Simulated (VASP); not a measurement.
# La2Au (Fm-3m) in VASP: single point with PBE

Aim: the single point of La2Au with PBE.

Everything below comes from runs of VASP 6.6.1. Logs are shortened: lines on timing, memory, paths and dates and some standing lists are left out, and cuts for length are marked.

### Step 1. The cell of the first run

It takes space group Fm-3m (No. 225, cubic). The conventional cell has a = 7.394 Å, b = 7.394 Å, c = 7.394 Å, α = 90.00°, β = 90.00°, γ = 90.00°. La (site symmetry -43m) has 4 Au at 3.20 Å and 6 La at 3.70 Å within 4.2 Å. Within 4.2 Å of Au (site symmetry m-3m) lie 8 La at 3.20 Å.

### Step 2. Single point, PBE

The input, INCAR:

```
SYSTEM = La2Au
  PREC = Accurate
  ENCUT = 500
  EDIFF = 1E-6
  ISMEAR = 0
  SIGMA = 0.1
  LREAL = .FALSE.
  LASPH = .TRUE.
  NELM = 200
  ALGO = Normal
  ISIF = 2
  LWAVE = .FALSE.
  LCHARG = .FALSE.
  GGA = PE
  NBANDS = 24
  GGA_COMPAT = .FALSE.
  LMAXMIX = 6
```

The input, KPOINTS:

```
regular mesh
0
G
  12 12 12
  0 0 0
```

The input, POSCAR:

```
La2Au
1.0
    0.0000000000      3.6972271576      3.6972271576
    3.6972271576      0.0000000000      3.6972271576
    3.6972271576      3.6972271576      0.0000000000
La Au
2 1
Direct
    0.2500000000      0.2500000000      0.2500000000
    0.7500000000      0.7500000000      0.7500000000
    0.0000000000      0.0000000000      0.0000000000
```

Potentials or basis: VASP PAW PBE potentials, release 64 (La, Au).

Started as:

```sh
$ cat potpaw_PBE.64/La/POTCAR potpaw_PBE.64/Au/POTCAR > POTCAR
$ mpirun -np 1 vasp_std > vasp.out
```

OUTCAR:

```text
SYSTEM = La2Au
   PREC = Accurate
   ENCUT = 500
   EDIFF = 1E-6
   ISMEAR = 0
   LREAL = .FALSE.
   LASPH = .TRUE.
   NELM = 200
   ISIF = 2
   GGA = PE

 ion  position               nearest neighbor table
   1  0.250  0.250  0.250-   3 3.20   3 3.20   3 3.20   3 3.20
   2  0.750  0.750  0.750-   3 3.20   3 3.20   3 3.20   3 3.20
   3  0.000  0.000  0.000-   2 3.20   2 3.20   2 3.20   1 3.20   1 3.20   1 3.20   2 3.20   1 3.20

  LATTYP: Found a face centered cubic cell.
 ALAT       =     7.3944543152

  Lattice vectors:

 A1 = (   0.0000000000,   3.6972271576,   3.6972271576)
 A2 = (   3.6972271576,   0.0000000000,   3.6972271576)
 A3 = (   3.6972271576,   3.6972271576,   0.0000000000)

Analysis of symmetry for initial positions (statically):
=====================================================================
 Subroutine PRICEL returns:
 Original cell was already a primitive cell.

 Routine SETGRP: Setting up the symmetry group for a
 face centered cubic supercell.

 Subroutine GETGRP returns: Found 48 space group operations
 (whereof 48 operations were pure point group operations)
 out of a pool of 48 trial point group operations.

The static configuration has the point symmetry O_h .

Analysis of symmetry for dynamics (positions and initial velocities):
=====================================================================
 Subroutine PRICEL returns:
 Original cell was already a primitive cell.

 Routine SETGRP: Setting up the symmetry group for a
 face centered cubic supercell.

 Subroutine GETGRP returns: Found 48 space group operations
 (whereof 48 operations were pure point group operations)
 out of a pool of 48 trial point group operations.

The dynamic configuration has the point symmetry O_h .

 Subroutine INISYM returns: Found 48 space group operations
 (whereof 48 operations are pure point group operations),
 and found     1 'primitive' translations

----------------------------------------------------------------------------------------

                                     Primitive cell

  volume of cell :     101.0784

  direct lattice vectors                    reciprocal lattice vectors
     0.000000000  3.697227158  3.697227158    -0.135236484  0.135236484  0.135236484
     3.697227158  0.000000000  3.697227158     0.135236484 -0.135236484  0.135236484
     3.697227158  3.697227158  0.000000000     0.135236484  0.135236484 -0.135236484

  length of vectors
     5.228668789  5.228668789  5.228668789     0.234236461  0.234236461  0.234236461

  position of ions in fractional coordinates (direct lattice)
     0.250000000  0.250000000  0.250000000
     0.750000000  0.750000000  0.750000000
     0.000000000  0.000000000  0.000000000

  ion indices of the primitive-cell ions
   primitive index   ion index
                 1           1
                 2           2
                 3           3

----------------------------------------------------------------------------------------

 KPOINTS: regular mesh

Automatic generation of k-mesh.
 Grid dimensions read from file:
 generate k-points for:   12   12   12

 Generating k-lattice:

  Cartesian coordinates                     Fractional coordinates (reciprocal lattice)
    -0.011269707  0.011269707  0.011269707     0.083333333  0.000000000  0.000000000
     0.011269707 -0.011269707  0.011269707     0.000000000  0.083333333  0.000000000
     0.011269707  0.011269707 -0.011269707     0.000000000  0.000000000  0.083333333

  Length of vectors
     0.019519705  0.019519705  0.019519705

  Shift w.r.t. Gamma in fractional coordinates (k-lattice)
     0.000000000  0.000000000  0.000000000

 Subroutine IBZKPT returns following result:
 ===========================================

 Found     72 irreducible k-points:

 Following reciprocal coordinates:
            Coordinates               Weight
  0.000000  0.000000  0.000000      1.000000
  0.083333  0.000000  0.000000      8.000000
  0.166667  0.000000  0.000000      8.000000
  0.250000  0.000000  0.000000      8.000000
  0.333333  0.000000  0.000000      8.000000
  0.416667  0.000000  0.000000      8.000000
[... 16 lines left out ...]
  0.500000  0.166667  0.000000     24.000000
 -0.416667  0.166667  0.000000     24.000000
 [... further k-points ...]
   k-points           NKPTS =     72   k-points in BZ     NKDIM =     72   number of bands    NBANDS=     24
   number of dos      NEDOS =    301   number of ions     NIONS =      3
   total plane-waves  NPLWV =  64000
   dimension x,y,z NGX =    40 NGY =   40 NGZ =   40
   dimension x,y,z NGXF=    80 NGYF=   80 NGZF=   80
   ions per type =               2   1
   NGX,Y,Z   is equivalent  to a cutoff of  12.72, 12.72, 12.72 a.u.
   NGXF,Y,Z  is equivalent  to a cutoff of  25.44, 25.44, 25.44 a.u.
 SYSTEM =  La2Au
   PREC   = accura    normal or accurate (medium, high low for compatibility)
   ISTART =      0    job   : 0-new  1-cont  2-samecut
   ICHARG =      2    charge: 1-file 2-atom 10-const
   ISPIN  =      1    spin polarized calculation?
   LNONCOLLINEAR =      F non collinear calculations
   LSORBIT =      F    spin-orbit coupling
   LASPH  =      T    aspherical Exc in radial PAW
   ENCUT  =  500.0 eV  36.75 Ry    6.06 a.u.   9.53  9.53  9.53*2*pi/ulx,y,z
   NELM   =    200;   NELMIN=  2; NELMDL= -5     # of ELM steps
   EDIFF  = 0.1E-05   stopping-criterion for ELM
   LREAL  =      F    real-space projection
   EDIFFG = 0.1E-04   stopping-criterion for IOM
   NSW    =      0    number of steps for IOM
   IBRION =     -1    ionic relax: 0-MD 1-quasi-New 2-CG
   NFREE  =      0    steps in history (QN), initial steepest desc. (CG)
   ISIF   =      2    stress and relaxation
   ISYM   =      2    0-nonsym 1-usesym 2-fastsym
   POTIM  = 0.5000    time-step for ionic-motion
   TEBEG  =    0.0;   TEEND  =   0.0 temperature during run
   PSTRESS=    0.0 pullay stress
   NELECT =      33.0000    total number of electrons
   NUPDOWN=      -1.0000    fix difference up-down
   EMIN   =  10.00;   EMAX   =-10.00  energy-range for DOS
   EFERMI =   0.00;   METHOD = LEGACY
   ISMEAR =     0;   SIGMA  =   0.10  broadening in eV -4-tet -1-fermi 0-gaus
   EFERMI_NEDOS =   21; number of points for ismear=-14 and -15
   IALGO  =     38    algorithm
   IMIX   =      4    mixing-type and parameters
     AMIX     =   0.40;   BMIX     =  1.00
     AMIX_MAG =   1.60;   BMIX_MAG =  1.00
  volume/ion in A,a.u.               =      33.69       227.37
  Fermi-wavevector in a.u.,A,eV,Ry     =   1.127267  2.130225 17.289334  1.270730
  Thomas-Fermi vector in A             =   2.263952
   LORBIT       =      0    0 simple, 1 ext, 2 COOP (PROOUT), +10 PAW based schemes
   GGA     = PE    functional components
   LHFCALC =     F    Hartree Fock is set to
   AEXX    =    0.0000 exact exchange contribution
   IVDW    =     0    specifies the selected vdW correction
   LEPSILON=     F    determine dielectric tensor
   LRPA    =     F    only Hartree local field effects (RPA)
 non-spin polarized calculation
 Gauss-broadening in eV      SIGMA  =   0.10
  energy-cutoff  :      500.00
  volume of cell :      101.08
 maximum number of plane-waves:      2637
 NGX is ok and might be reduce to    40
   NGX = 19   NGY = 19   NGZ = 19

 number of electron      33.0000000 magnetization

 Free energy of the ion-electron system (eV)
  ---------------------------------------------------
  ext. energy  EPLUGINS =         0.00000000
  ---------------------------------------------------
  free energy    TOTEN  =       -14.16430079 eV

  energy without entropy =      -14.13138249  energy(sigma->0) =      -14.14784164

 E-fermi :   7.2822     XC(G=0):  -9.5984

 val. band max:        7.2766799493   @ k =  -0.3333   0.2500   0.0000
 cond. band min:       7.2828434429   @ k =   0.5000   0.2500   0.0000
 fundamental gap:      0.0061634936
 Fermi energy:         7.2822151572

 k-point     1 :       0.0000    0.0000    0.0000
  band No.  band energies     occupation
      1     -25.9228      2.00000
      2     -25.6980      2.00000
      3      -9.8740      2.00000
      4      -9.8740      2.00000
      5      -9.8740      2.00000
      6      -9.2405      2.00000
[... 16 lines left out ...]
     23       8.8699      0.00000
     24       8.8829      0.00000

 k-point     2 :       0.0833    0.0000    0.0000
  band No.  band energies     occupation
      1     -25.9188      2.00000
      2     -25.7018      2.00000
      3      -9.8649      2.00000
      4      -9.8646      2.00000
      5      -9.8646      2.00000
      6      -9.2589      2.00000
[... 16 lines left out ...]
     23       8.8681      0.00000
     24       8.8793      0.00000

 k-point     3 :       0.1667    0.0000    0.0000
  band No.  band energies     occupation
      1     -25.9072      2.00000
      2     -25.7128      2.00000
      3      -9.8386      2.00000
      4      -9.8366      2.00000
      5      -9.8366      2.00000
      6      -9.3102      2.00000
[... 16 lines left out ...]
     23       8.8530      0.00000
     24       8.8687      0.00000

 k-point     4 :       0.2500    0.0000    0.0000
  band No.  band energies     occupation
      1     -25.8889      2.00000
      2     -25.7305      2.00000
      3      -9.7985      2.00000
      4      -9.7915      2.00000
      5      -9.7915      2.00000
      6      -9.3832      2.00000
[... 16 lines left out ...]
     23       8.8216      0.00000
     24       8.8462      0.00000

 k-point     5 :       0.3333    0.0000    0.0000
  band No.  band energies     occupation
      1     -25.8653      2.00000
      2     -25.7534      2.00000
      3      -9.7485      2.00000
      4      -9.7315      2.00000
      5      -9.7315      2.00000
      6      -9.4651      2.00000
[... 451 lines left out ...]
 k-point    22 :       0.4167    0.1667    0.0000
  band No.  band energies     occupation
      1     -25.8517      2.00000
      2     -25.7659      2.00000
      3      -9.8517      2.00000
      4      -9.8334      2.00000
      5      -9.7817      2.00000
      6      -9.4183      2.00000
[... 16 lines left out ...]
     23       8.8038      0.00000
     24       8.8736      0.00000

 k-point    23 :       0.5000    0.1667    0.0000
  band No.  band energies     occupation
      1     -25.8271      2.00000
      2     -25.7901      2.00000
      3      -9.8596      2.00000
      4      -9.8000      2.00000
      5      -9.7739      2.00000
      6      -9.3905      2.00000
[... 16 lines left out ...]
     23       8.7379      0.00000
     24       8.8254      0.00000

 k-point    24 :      -0.4167    0.1667    0.0000
  band No.  band energies     occupation
      1     -25.8158      2.00000
      2     -25.8015      2.00000
      3      -9.9071      2.00000
      4      -9.7410      2.00000
      5      -9.6994      2.00000
      6      -9.4675      2.00000
[... 16 lines left out ...]
     23       8.7272      0.00000
     24       8.7780      0.00000

 [... further k-points ...]

------------------------ aborting loop because EDIFF is reached ----------------------------------------

  FORCE on cell =-STRESS in cart. coord.  units (eV):
  Direction    XX          YY          ZZ          XY          YZ          ZX
  --------------------------------------------------------------------------------------
  -------------------------------------------------------------------------------------
  Total       -0.0469022     -0.0469022     -0.0469022      0.0000000      0.0000000     -0.0000000
  in kB       -0.7434398     -0.7434398     -0.7434398      0.0000000      0.0000000     -0.0000000
  external PRESSURE =      -0.7434398 kB  Pullay stress =       0.0000000 kB

 VOLUME and BASIS-vectors are now :
 -----------------------------------------------------------------------------
  energy-cutoff  :      500.00
  volume of cell :      101.08
      direct lattice vectors                 reciprocal lattice vectors
     0.000000000  3.697227158  3.697227158    -0.135236484  0.135236484  0.135236484
     3.697227158  0.000000000  3.697227158     0.135236484 -0.135236484  0.135236484
     3.697227158  3.697227158  0.000000000     0.135236484  0.135236484 -0.135236484

 POSITION                                       TOTAL-FORCE (eV/Angst)
 -----------------------------------------------------------------------------------
      1.84861      1.84861      1.84861         0.000000      0.000000      0.000000
      5.54584      5.54584      5.54584        -0.000000     -0.000000     -0.000000
      0.00000      0.00000      0.00000         0.000000      0.000000     -0.000000
 -----------------------------------------------------------------------------------
    total drift:                               -0.000000     -0.000000      0.000000

  FREE ENERGIE OF THE ION-ELECTRON SYSTEM (eV)
  ---------------------------------------------------
  free  energy   TOTEN  =       -14.1643007888 eV

  energy  without entropy=      -14.1313824888  energy(sigma->0) =      -14.14784164
```

It took 4.5 min on 1 thread of Intel Xeon 8481C, shared host; peak memory 0.37 GiB.

Results:

| Item | Value |
| --- | --- |
| Free energy | -14.1643 eV |
| Pressure | -0.1 GPa |
| Band gap on the k mesh | zero (an odd number of electrons rules out a gap without spin polarisation) |

Levels at points of the mesh, in eV from the Fermi level:
| k point | band 13 | band 14 | band 15 | band 16 | band 17 | band 18 | band 19 | band 20 | band 21 | band 22 |
| --- | --- | --- | --- | --- | --- | --- | --- | --- | --- | --- |
| (0.00, 0.00, 0.00) | -4.57 | -4.57 | -1.37 | -1.37 | -1.37 | 0.06 | 0.06 | 0.76 | 1.57 | 1.58 |
| (0.50, 0.00, 0.00) | -4.63 | -4.13 | -1.15 | -0.11 | -0.11 | 1.06 | 1.13 | 1.13 | 1.24 | 1.25 |
| (0.50, 0.50, 0.00) | -4.63 | -3.83 | -1.77 | -0.18 | 0.13 | 0.80 | 0.99 | 0.99 | 1.50 | 1.58 |

Caveat: spin-orbit coupling is left out, which moves the levels of the heavy elements.
